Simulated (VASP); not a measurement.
A 62-atom supercell of NaCl (rock salt) holds Na vacancy with a neighbouring Cl vacancy in charge state +1. It is relaxed twice, with the total moment held at 1 and at 3 μB. These are PBE GGA, VASP's PBE PAW potentials (set 64) (plane waves; VASP) values and carry that method's errors. Numerical set-up: PREC = Normal, LREAL = Auto, ISYM = 0, NELECT = 433.0, EDIFF = 1E-5, 400 eV cut-off, 1×1×1 Γ-centred mesh, Gaussian smearing of 0.050 eV, potentials Na_pv Cl.

The cell is charged, with a uniform compensating background. The supercell is sampled at Γ alone, which is coarse: total energies, pressure and levels can be off, energies of defects by several tenths of an eV.

### Question
Which spin state lies lower, and by how much?

### Answer
The state with 1 μB lies lower, by 4.50 eV.

The cell is a supercell with a defect, built from NaCl (rock salt).
